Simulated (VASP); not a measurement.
Here is the system:

```yaml
crystal:
  lattice:
    - [0.00000, 2.07727, 2.10842]
    - [2.07727, 0.00000, 2.10842]
    - [2.07727, 2.07727, 0.00000]
  atoms:
    - { symbol: Au, position: [0.00000, 0.00000, 0.00000] }
```

All values below come from PBE GGA, VASP's PBE PAW potentials (set 64) (plane waves; VASP). Settings: 480 eV cut-off, 14×14×14 Γ-centred mesh, first-order Methfessel-Paxton smearing of 0.10 eV, potentials Au.

Unless said otherwise, spin-orbit coupling is left out, though it shifts the bands of the heavy elements here.

**Question.** Estimate the energy per atom (σ→0), pressure, band gap (on the k-mesh) with the smallest direct gap where there is one.

**Answer.** 
- band gap (on the k-mesh): none (metal, semimetal or under 0.01 eV)
- energy per atom (σ→0): -3216 meV/atom
- pressure: -1.95 GPa

Only differences to runs with the same potentials and settings are physical.

The compound is Au in the fcc structure. This cell was strained or had an atom moved on purpose.
